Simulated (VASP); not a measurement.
Consider the following.

```xyz
2
Lattice="0.0000 3.1194 3.1194 3.1194 0.0000 3.1194 3.1194 3.1194 0.0000" Properties=species:S:1:pos:R:3 pbc="T T T"
Sr     0.0000     0.0000     0.0000
Se     3.1194     3.1194     3.1194
```

The numbers are results of PBE GGA, VASP's PBE PAW potentials (set 64) (plane waves; VASP 6.6.1), not measurements. Numerical set-up: 520 eV cut-off, 7×7×7 Γ-centred mesh, Gaussian smearing of 0.050 eV, potentials Sr_sv Se.

Problem. Estimate the energy per atom (σ→0), pressure.

Solution. 
```json
{
 "energy per atom (σ→0)": "-4.632 eV/atom",
 "pressure": "1.35 GPa"
}
```

Only differences to runs with the same potentials and settings are physical.

The compound is SrSe in the rock salt structure. This cell is one point of a volume scan, at 0.97 of the reference volume.
